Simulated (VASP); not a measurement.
Slab: Ni5C2, a slab with vacuum.

```xyz
7
Lattice="2.4920 0.0000 0.0000 -1.2460 2.1581 0.0000 0.0000 0.0000 23.3360" Properties=species:S:1:pos:R:3 pbc="T T T"
Ni    0.0000    0.0000    6.5000
Ni    0.0000    1.4388    8.5340
Ni    1.2460    0.7194   10.5680
Ni    0.0000    0.0000   12.6020
Ni    0.0000    1.4388   14.6360
C     0.0000    1.4388   16.8360
C     1.2460    0.7194   16.8360
```

The cell was built by a generator and needn't be a form met in nature.

Base run:

* Program: VASP 6.6.1
* Functional: vdW-DF
* Potentials or basis: VASP PAW PBE potentials, release 64 (Ni, C)
* Cutoff: 520 eV
* k mesh: 12 × 12 × 1
* Occupations: fermi-dirac, width 0.05 eV
* Spin: collinear spin, ferromagnetic start
* Starting moments: [1.0, 1.0, 1.0, 1.0, 1.0, 0.0, 0.0] μB

Its results: band gap on the k mesh none (metal or under the smearing width); net moment 3.05 μB per cell; site moments Ni +0.65, +0.66, +0.63, +0.61, +0.54; C -0.02, +0.03 μB; largest force 0.204 eV/Å.

After a change of settings the same cell gave: band gap on the k mesh none (metal or under the smearing width); net moment 2.79 μB per cell; site moments Ni +0.60, +0.62, +0.58, +0.55, +0.50; C -0.02, +0.03 μB; largest force 0.421 eV/Å. Which change was it?
A. functional from vdW-DF to optB86b-vdW
B. functional from vdW-DF to vdW-DF2
C. functional from vdW-DF to optB88-vdW
D. functional from vdW-DF to rev-vdW-DF2

B.

Caveats: the PAW data sets were made with another functional, which shifts forces and pressure a little.

Wall times with 7 atoms in the input: rev-vdW-DF2 single point, 9.7 min; optB86b-vdW single point, 10 min; vdW-DF2 single point, 11 min; vdW-DF single point, 12 min; optB88-vdW single point, 14 min. They ran on one MPI rank of AMD EPYC 9R45 (Zen 5). Launch command: `mpirun -np 1 vasp_std > vasp.out`. This isn't a like-for-like benchmark. The hosts were shared with other jobs.
